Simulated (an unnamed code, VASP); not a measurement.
# InSb (honeycomb InSb monolayer): VASP beside the unnamed code

Aim: how closely do two programs agree when they are given the same cell, functional and k mesh? The cell is taken from a series of runs on this material, whose earlier steps may have relaxed, scaled, displaced or heated it; both programs get it as it stands.

Calculated with the unnamed code; plane waves, with VASP 6.6.1 beside it; PBE with D3(BJ).

### Step 1. The structure

The cell holds 2 atoms: 1 Sb and 1 In. Cell: a = 4.647 Å, b = 4.647 Å, c = 18.774 Å, α = 90.0°, β = 90.0°, γ = 120.0°. Vacuum lies along c.

Coordinates:

```
Sb In
1.0
     4.64680    0.00000    0.00000
    -2.32340    4.02424    0.00000
     0.00000    0.00000   18.77424
Sb In
1 1
Direct
  0.66667 0.33333 0.47938
  0.33333 0.66667 0.52062
```

### Step 2. VASP: single point, PBE with D3(BJ)

With cell and atoms fixed, the geometry can't cause a difference; cores, projectors, grids and the points listed under the comparison can.

Lines of VASP's logs that name or quote its potential files are left out.

File INCAR:

```
SYSTEM = InSb
PREC = Accurate
ENCUT = 400
EDIFF = 1E-06
NELM = 120
ISMEAR = -1
SIGMA = 0.02585
LREAL = .FALSE.
ALGO = Normal
GGA = PE
IVDW = 12
NBANDS = 15
LORBIT = 11
LWAVE = .FALSE.
LCHARG = .FALSE.
ISIF = 2
LDIPOL = .TRUE.
IDIPOL = 3
DIPOL = 0.5 0.5 0.5
LVHAR = .TRUE.
LASPH = .TRUE.
GGA_COMPAT = .FALSE.
EFERMI = MIDGAP
NELMDL = -8
```

File POSCAR:

```
InSb
1.0
    4.6467955713      0.0000000000      0.0000000000
   -2.3233977856      4.0242430109      0.0000000000
    0.0000000000      0.0000000000     18.7742429354
Sb In
1 1
Direct
    0.6666666667      0.3333333333      0.4793801823
    0.3333333334      0.6666666666      0.5206198177
```

File KPOINTS:

```
Automatic mesh
0
Gamma
12 12 1
0 0 0
```

Potentials, in the order of the species: Sb and In_d (PBE family, release 64).

Command:

```
mpirun -np 1 vasp_std
```

Numbers of over 12 decimals in the logs are rounded to 6 here.

Output:

```text
[banner, memory and clock lines left out]
running    1 mpi-ranks, on    1 nodes
 distrk:  each k-point on    1 cores,    1 groups
 distr:  one band on    1 cores,    1 groups

 POSCAR found type information on POSCAR SbIn
 POSCAR found :  2 types and       2 ions
 LDA part: xc-table for (Slater+PW92), standard interpolation
 POSCAR, INCAR and KPOINTS ok, starting setup
 FFT: planning ... GRIDC
 FFT: planning ... GRID_SOFT
 FFT: planning ... GRID
 WAVECAR not read
 entering main loop
       N       E                     dE             d eps       ncg     rms          rms(c)
DAV:   1     0.890282327581E+02    0.89028E+02   -0.59347E+03   674   0.685E+02
DAV:   2     0.153144902042E+00   -0.88875E+02   -0.87035E+02   689   0.199E+02
DAV:   3    -0.624054276561E+01   -0.63937E+01   -0.63752E+01   759   0.630E+01
DAV:   4    -0.641669251065E+01   -0.17615E+00   -0.17610E+00   768   0.141E+01
DAV:   5    -0.642355732266E+01   -0.68648E-02   -0.68647E-02   954   0.182E+00
DAV:   6    -0.642362189614E+01   -0.64573E-04   -0.64573E-04   821   0.128E-01
DAV:   7    -0.642362510606E+01   -0.32099E-05   -0.32096E-05   896   0.251E-02
DAV:   8    -0.642362523358E+01   -0.12751E-06   -0.12751E-06   673   0.471E-03    0.366E+00
DAV:   9    -0.622905986728E+01    0.19457E+00   -0.39633E-01   817   0.663E+00    0.202E+00
DAV:  10    -0.619970721919E+01    0.29353E-01   -0.14060E-01   724   0.256E+00    0.626E-01
DAV:  11    -0.619521348299E+01    0.44937E-02   -0.17712E-02   780   0.121E+00    0.289E-01
DAV:  12    -0.619423680968E+01    0.97667E-03   -0.33034E-03   766   0.348E-01    0.908E-02
DAV:  13    -0.619392140179E+01    0.31541E-03   -0.35661E-04   876   0.139E-01    0.584E-02
DAV:  14    -0.619366351009E+01    0.25789E-03   -0.53477E-04   745   0.101E-01    0.512E-02
[...]
DAV:  18    -0.619444653389E+01   -0.16615E-03   -0.20172E-05   654   0.160E-02    0.126E-02
DAV:  19    -0.619443828092E+01    0.82530E-05   -0.22720E-06   621   0.531E-03    0.618E-03
DAV:  20    -0.619447636009E+01   -0.38079E-04   -0.51499E-06   609   0.620E-03    0.358E-03
DAV:  21    -0.619448970541E+01   -0.13345E-04   -0.43559E-07   617   0.383E-03    0.184E-03
DAV:  22    -0.619451139799E+01   -0.21693E-04   -0.12683E-06   641   0.433E-03    0.163E-03
DAV:  23    -0.619451913060E+01   -0.77326E-05   -0.29198E-07   607   0.184E-03    0.129E-03
DAV:  24    -0.619452431198E+01   -0.51814E-05   -0.27234E-07   537   0.165E-03    0.658E-04
DAV:  25    -0.619452530935E+01   -0.99736E-06   -0.30627E-08   621   0.161E-03
   1 F= -.64774449E+01 E0= -.64774449E+01  d E =-.948230E-08
```

Parts of OUTCAR (step 2):

```text
ion  position               nearest neighbor table
   1  0.667  0.333  0.479-   2 2.79   2 2.79   2 2.79
   2  0.333  0.667  0.521-   1 2.79   1 2.79   1 2.79

  LATTYP: Found a hexagonal cell.
 ALAT       =     4.6467955713
 C/A-ratio  =     4.0402558381

 Subroutine GETGRP returns: Found  6 space group operations
 (whereof  6 operations were pure point group operations)

The static configuration has the point symmetry C_3v.

 Found     19 irreducible k-points:

   k-points           NKPTS =     19   k-points in BZ     NKDIM =     19   number of bands    NBANDS=     15

   dimension x,y,z NGX =    30 NGY =   30 NGZ =  126
   dimension x,y,z NGXF=    60 NGYF=   60 NGZF=  252

   ENCUT  =  400.0 eV  29.40 Ry    5.42 a.u.   7.58  7.58 30.62*2*pi/ulx,y,z

   NELECT =      18.0000    total number of electrons

 k-points in reciprocal lattice and weights: Automatic mesh
   0.00000000  0.00000000  0.00000000       0.007
   0.08333333 -0.00000000  0.00000000       0.042
   0.16666667 -0.00000000  0.00000000       0.042
   0.25000000 -0.00000000  0.00000000       0.042
   0.33333333 -0.00000000  0.00000000       0.042
   0.41666667  0.00000000  0.00000000       0.042
   0.50000000 -0.00000000  0.00000000       0.021
   0.08333333  0.08333333  0.00000000       0.042
   0.16666667  0.08333333  0.00000000       0.083
[...]
0.33333333  0.25000000  0.00000000       0.083
   0.33333333  0.33333333  0.00000000       0.014

 dipolmoment           0.000000      0.000000     -0.072617 electrons x Angstroem

 average (electrostatic) potential at core
       1 -94.7291       2-103.8925

 E-fermi :  -2.5740

 k-point     1 :       0.0000    0.0000    0.0000
  band No.  band energies     occupation
    ...
      5     -17.0401      2.00000
      6     -12.2580      2.00000
      7      -5.2609      2.00000
      8      -2.9559      2.00000
      9      -2.9559      2.00000
     10      -2.2126      0.00000
     11      -0.1225      0.00000
     12       1.1621      0.00000
     13       1.1621      0.00000
     14       1.6203      0.00000
    ...

 k-point     2 :       0.0833   -0.0000    0.0000
  band No.  band energies     occupation
    ...
      5     -17.0386      2.00000
      6     -12.2065      2.00000
      7      -5.3369      2.00000
      8      -3.5521      2.00000
      9      -3.0659      2.00000
     10      -1.5892      0.00000
     11      -0.0789      0.00000
     12       1.0481      0.00000
     13       1.3665      0.00000
     14       1.6769      0.00000
    ...

 k-point     3 :       0.1667   -0.0000    0.0000
  band No.  band energies     occupation
    ...
      5     -17.0343      2.00000
      6     -12.0560      2.00000
      7      -5.7105      2.00000
      8      -4.0394      2.00000
      9      -3.3298      2.00000
     10      -1.0450      0.00000
     11      -0.0240      0.00000
     12       1.1075      0.00000
     13       1.8375      0.00000
     14       1.8972      0.00000
    ...

 Edisp (eV)   -0.28292

  Total      -0.03998    -0.03998    -0.01847    -0.00000     0.00000     0.00000
  in kB      -0.18245    -0.18245    -0.08431    -0.00000     0.00000     0.00000
  external pressure =       -0.15 kB  Pullay stress =        0.00 kB

  energy-cutoff  :      400.00
  volume of cell :      351.08
      direct lattice vectors                 reciprocal lattice vectors
     4.646795571  0.000000000  0.000000000     0.215202064  0.124246970  0.000000000
    -2.323397786  4.024243011  0.000000000     0.000000000  0.248493940  0.000000000
     0.000000000  0.000000000 18.774242935     0.000000000  0.000000000  0.053264465

 POSITION                                       TOTAL-FORCE (eV/Angst)
 -----------------------------------------------------------------------------------
      2.32340      1.34141      9.00000        -0.000000      0.000000     -0.001932
      0.00000      2.68283      9.77424         0.000000      0.000000      0.001932
 -----------------------------------------------------------------------------------
    total drift:                                0.000000     -0.000000     -0.000350

  FREE ENERGIE OF THE ION-ELECTRON SYSTEM (eV)
  ---------------------------------------------------
  free  energy   TOTEN  =        -6.4774448855 eV

  energy  without entropy=       -6.4774448760  energy(sigma->0) =       -6.47744488

 vacuum level on the upper side and lower side of the slab         1.468         2.171

 total charge
# of ion       s       p       d       tot
------------------------------------------
    1        1.168   1.264   0.015   2.448
    2        0.929   0.604   9.853  11.386
--------------------------------------------------
tot          2.097   1.869   9.868  13.833

[... 3 further parts left out ...]
```

The gap is read on the k-mesh alone, so it is an upper bound where the band edges lie off the mesh.

### Step 3. The unnamed code: single point, PBE with D3(BJ)

The unnamed code runs on its PAW soft_1 files.

The same cell, functional, mesh and smearing now go to the unnamed code, which takes its cutoff from its data sets.

File input.yaml:

```yaml
crystal:
  lattice:
    - [4.6467955713, 0.0, 0.0]
    - [-2.3233977856, 4.0242430109, 0.0]
    - [0.0, 0.0, 18.7742429354]
  atoms:
    - { symbol: Sb, position: [0.6666666667, 0.3333333333, 0.4793801823] }
    - { symbol: In, position: [0.3333333333, 0.6666666667, 0.5206198177] }
kpoints:
  mp_grid: { grid: [12, 12, 1] }
  band_path:
    path: [[0, 0, 0], [0.5, 0, 0], [0.33333333, 0.33333333, 0], [0, 0, 0]]
    npoints: 16
hamiltonian:
  xc: pbe
  dispersion: d3bj
  pseudopotentials: { kind: paw, paw: { folder: soft_1 } }
scf:
  occupations: { method: fermi_dirac, width: 0.02585 }
  convergence: { dr2_threshold: 1.0e-10 }
efield:
  axis: 3
  dipole_correction: true
  ramp_position: 0.97
  ramp_width: 0.06
  amplitude: 0
output:
  dos: { projected: true, e_range: [-6, 5] }
  write_potential: true
  write_density: true
  volumetric_format: npy
  elf: true
```

Command:

```
dft run input.yaml --threads 2 --pin off --max-ram 3072MiB --backend cpu --events-out ev --progress --plain --runs-dir out
```

Output:

```text
Engine: dft, aarch64-unknown-linux-gnu
Pseudopotentials: kind: paw
Pseudopotential: Sb, paw, valence charge 15, recommended cutoff 420 eV (normal), soft_1/Sb.paw
Pseudopotential: In, paw, valence charge 13, recommended cutoff 420 eV (normal), soft_1/In.paw
Functional definition: PBE
  parameter kappa = 0.804
  parameter beta = 0.066725
  exchange = pbe_x(kappa = kappa, mu = beta*pi^2/3)
  correlation = pbe_c(beta = beta)
Crystal: 2 atoms, lattice volume = 351.075 Å³
Basis set: ecut = 420 eV, 6849 PW (Γ)
Bands: 18, of which v1, the nominal top of the filled ones, is band 14 counted from 1 (13 counted from 0)
Symmetry: 6 space group operations
Space group: P3m1 (ITA 156), of the structure as read, at distance tolerance 7.1e-5 Å
k-points: 19 of 144 (time reversal used)
Non-local potential: Sb, projectors of the file, l = 0: 2, l = 1: 2, l = 2: 2, l = 3: 1
Non-local potential: In, projectors of the file, l = 0: 2, l = 1: 2, l = 2: 2, l = 3: 1
PAW form: soft (Blöchl's): semilocal exchange-correlation on the pseudo side does not see the compensation charge
PAW one-centre angular grid: Sb, 590 points (default); XC on 64 Gauss nodes
PAW one-centre angular grid: In, 590 points (default); XC on 64 Gauss nodes
Initial density: superposition of atomic densities (neutral atoms: chi_scale 0, normalization atom)
Initial wavefunctions: pseudopotential atomic-orbital guess
Functional: x = pbe(κ = 0.804, μ = 0.219515), c = pbe(β = 0.066725)
SCF iter   1: F=—  HF=-12082.474889 eV  |F-HF|=—  |Δ(HF+E_count)|=         —  Δρ=1.03e-2  dr2=8.90e-1  ethr=3.10e-3  p=-0.000 e·Å  D=-8.33e-8 V/Å  ΔV_dip=0.00 eV  dr2_dipole=4.59e-2  V_vac-E_F(+/−)=5.39/5.39 eV  ⟨swp⟩=7.7  Hψ=2155  notcnv=0
efield: sawtooth ramp at fractional position 0.9700 (set: `efield.ramp_position`, or a place that a band, a saddle search or an elastic batch's reference lends), width 0.0600; the density the first Hamiltonian is built on has a dipole p = -0.000 e·Å; the dipole correction subtracts the counter field D = -8.33e-8 V/Å, which shifts the + side's vacuum level by +0.00 eV against the − side's; the planar-averaged density in the ramp window peaks in size at 3.3e-7 e/Å³
preconditioner: auto → Resta (q_TF=auto, 1.790 Å⁻¹)  ε∞=1.4  [insulator: Δε(μ)=0.903 eV  Ē_g=13.039 eV  σ=0.026 eV  W_gap=1.00  n_scr=40 (ndim 8)  ℏωp=8.4 eV  f_vac=0.716  D(μ)=0.00/eV (n_scr^D=0)  ε∞_Penn≈1.4  vacuum switching on, ρ_ref=1.2e-2 e/Å³]
SCF iter   2: F=—  HF=-12082.352507 eV  |F-HF|=—  |Δ(HF+E_count)|=   1.22e-1  Δρ=5.98e-3  dr2=4.53e-1  ethr=3.10e-3  p=0.160 e·Å  D=8.27e-2 V/Å  ΔV_dip=-1.55 eV  dr2_dipole=7.29e-2  V_vac-E_F(+/−)=3.89/5.44 eV  ⟨swp⟩=4.1  Hψ=817  notcnv=0
SCF iter   3: F=—  HF=-12082.284373 eV  |F-HF|=—  |Δ(HF+E_count)|=   6.81e-2  Δρ=3.63e-3  dr2=1.04e-1  ethr=1.62e-3  p=0.027 e·Å  D=1.38e-2 V/Å  ΔV_dip=-0.26 eV  dr2_dipole=1.31e-2  V_vac-E_F(+/−)=4.53/4.79 eV  ⟨swp⟩=4.5  Hψ=991  notcnv=0
SCF iter   4: F=—  HF=-12082.270368 eV  |F-HF|=—  |Δ(HF+E_count)|=   1.40e-2  Δρ=1.62e-3  dr2=1.61e-2  ethr=3.70e-4  p=0.061 e·Å  D=3.13e-2 V/Å  ΔV_dip=-0.59 eV  dr2_dipole=9.95e-4  V_vac-E_F(+/−)=4.21/4.80 eV  ⟨swp⟩=2.8  Hψ=545  notcnv=0
SCF iter   5: F=—  HF=-12082.268323 eV  |F-HF|=—  |Δ(HF+E_count)|=   2.04e-3  Δρ=4.12e-4  dr2=6.00e-4  ethr=5.76e-5  p=0.071 e·Å  D=3.63e-2 V/Å  ΔV_dip=-0.68 eV  dr2_dipole=2.45e-5  V_vac-E_F(+/−)=4.06/4.74 eV  ⟨swp⟩=3.5  Hψ=581  notcnv=0
SCF iter   6: F=—  HF=-12082.268454 eV  |F-HF|=—  |Δ(HF+E_count)|=   1.31e-4  Δρ=7.52e-5  dr2=2.20e-5  ethr=2.14e-6  p=0.072 e·Å  D=3.72e-2 V/Å  ΔV_dip=-0.70 eV  dr2_dipole=7.03e-7  V_vac-E_F(+/−)=4.03/4.73 eV  ⟨swp⟩=2.3  Hψ=491  notcnv=0
SCF iter   7: F=—  HF=-12082.268462 eV  |F-HF|=—  |Δ(HF+E_count)|=   8.21e-6  Δρ=1.46e-5  dr2=9.94e-7  ethr=7.85e-8  p=0.072 e·Å  D=3.73e-2 V/Å  ΔV_dip=-0.70 eV  dr2_dipole=3.75e-8  V_vac-E_F(+/−)=4.03/4.73 eV  ⟨swp⟩=2.0  Hψ=518  notcnv=0
SCF iter   8: F=—  HF=-12082.268515 eV  |F-HF|=—  |Δ(HF+E_count)|=   5.35e-5  Δρ=3.20e-6  dr2=3.25e-8  ethr=3.55e-9  p=0.073 e·Å  D=3.74e-2 V/Å  ΔV_dip=-0.70 eV  dr2_dipole=5.64e-10  V_vac-E_F(+/−)=4.03/4.73 eV  ⟨swp⟩=2.8  Hψ=538  notcnv=0
SCF iter   9: F=—  HF=-12082.268516 eV  |F-HF|=—  |Δ(HF+E_count)|=   5.73e-8  Δρ=5.32e-7  dr2=1.01e-9  ethr=1.16e-10  p=0.073 e·Å  D=3.74e-2 V/Å  ΔV_dip=-0.70 eV  dr2_dipole=8.77e-12  V_vac-E_F(+/−)=4.03/4.73 eV  ⟨swp⟩=2.1  Hψ=474  notcnv=0
SCF iter  10: F=-12082.268516 eV  HF=-12082.268516 eV  |F-HF|=5.09e-11  |Δ(HF+E_count)|=   1.94e-9  Δρ=1.19e-7  dr2=4.32e-11  ethr=1.00e-12  p=0.073 e·Å  D=3.74e-2 V/Å  ΔV_dip=-0.70 eV  dr2_dipole=3.53e-13  V_vac-E_F(+/−)=4.03/4.73 eV  ⟨swp⟩=5.3  Hψ=1260  notcnv=0
SCF 1 converged in 10 iterations: F = -12082.268516 eV  dr2 = 4.32e-11
  greatest PAW one-centre occupation: 0.995 electrons in one spin orbital (limit 2), on the Sb atom at site 0 (counted from 0), in its partial waves of l = 2
NSCF: frozen V_eff on 49 k-points
efield: sawtooth ramp at fractional position 0.9700 (kept from the solve that this one continues, or follows in the run), width 0.0600; the density the first Hamiltonian is built on has a dipole p = 0.073 e·Å; the dipole correction subtracts the counter field D = 3.74e-2 V/Å, which shifts the + side's vacuum level by -0.70 eV against the − side's; the planar-averaged density in the ramp window peaks in size at 3.4e-7 e/Å³
WARN: The output density's exchange-correlation potential varies sharply where the density is thin. Do not read a vacuum level from v_tot or v_xc, or from such a field of the output density. On a cell that repeats whose density bears no net charge and no dipole along the vacuum's axis use v_es (v_loc + v_h of the components); under efield.dipole_correction with no amplitude use v_es + v_field, which holds any externa [...]
SCF converged after 10 iterations
Free energy (F): -12082.268516 eV
Harris-Foulkes:  -12082.268516 eV  (|F-HF|=5.09e-11)
Internal energy: -12082.268516 eV  (E = F + TS)
E sigma→0 (E₀):  -12082.268516 eV
Fermi energy:    -2.094207 eV
Dipole field:    D = 0.037381 V/Å  (p = 0.072524 e·Å, saw-weighted, corrected)
Work function:   Φ+ = 4.0300 eV   Φ− = 4.7318 eV
Levels:          The Fermi level and band energies are counted from a zero that moves with the ramp; work functions are not
--- Per-component energies (eV) ---
  E_band       = -519.739314
  E_kinetic    = 379.294580
  E_local      = -12115.699064  (includes V_loc(G=0)·N_el)
  E_nonlocal   = 717.087092
  E_hartree    = 5656.109064
  E_xc         = -240.268628
  E_vxc        = -177.938059  (∫ρ·V_xc dr)
  E_paw        = -8753.037500  (= ΣΔE_a)
  E_vpaw       = -634.734167  (= ΣTr[D̂ρ^β])
  E_aug_tail   = 0.000275  (compensation charges beyond the density's cutoff)
  E_efield     = 0.001356  (sawtooth field / dipole correction)
  E_vefield    = 0.031653  (∫n·V_field dr)
  E_ewald      = 2274.527268
  E_disp       = -0.282957  (pairwise vdW)
  E_smearing   = -0.000000  (= −TS)
  E_closure    = -0.000000  (closes the sum)
  Σ components = -12082.268516   (vs F -12082.268516, Δ=0.00e0)
--- Band table (eV; the first three rows and the last of 19) ---
  k-point 0: bands = [... 10 lower, -11.7865, -4.8016, -2.4842, -2.4842, -1.7244, 0.3440, 1.6429, 1.6429]
  k-point 1: bands = [... 10 lower, -11.7351, -4.8770, -3.0748, -2.5939, -1.1066, 0.3875, 1.5269, 1.8477]
  k-point 2: bands = [... 10 lower, -11.5850, -5.2456, -3.5645, -2.8571, -0.5648, 0.4436, 1.5822, 2.2879]
  k-point 18: bands = [... 10 lower, -10.4899, -7.5474, -4.8547, -2.5671, -1.1871, 2.0139, 2.7318, 3.2219]
```

Elapsed: 14 s, on 2 threads of Arm Neoverse V1, shared host; peak memory 0.53 GiB.

### Step 4. Differences

Known differences besides the potentials themselves: the data sets hold 28 valence electrons in the unnamed code (on its PAW soft_1 files) and 18 in VASP; the cutoff is 420 eV in the unnamed code and 400 eV in VASP. Total energies have different zeros and are not compared.

The two programs side by side:

```csv
quantity,unnamed code,VASP,difference
gap on the k mesh (eV),0.760,0.743,+0.017
```

A gap on the mesh is an upper bound, since the band edges may lie between its points. Where the cell holds vacuum, a pressure given here is an average over it and none of the material.

### Step 5. Outcome

* difference in gap on the k mesh (single point, PBE with D3(BJ)): 0.017 eV

What this shows: The difference in gap on the k mesh is 0.017 eV (single point, PBE with D3(BJ)), within the 0.08 eV picked in this series as the mark of a large difference. The data sets hold unlike numbers of valence electrons (28 in the unnamed code and 18 in VASP), so part of the differences may come from the potentials. How closely two codes agree says nothing of how well the functional describes the real material.

[Lines on the potential files, build, host, timing and source positions are cut from VASP's logs without a mark.]

[Logs are printed without paths, hosts, clocks, repeated set-up lines and the standing remarks that a program may print on its own settings, such as how far it seeks lower states.]

[Hosts, paths, dates, database ids (printed as entryN), source tags and the programs' standing remarks are cut or masked in the printed files.]

[VASP runs that did not converge can be left out without a line of their own.]
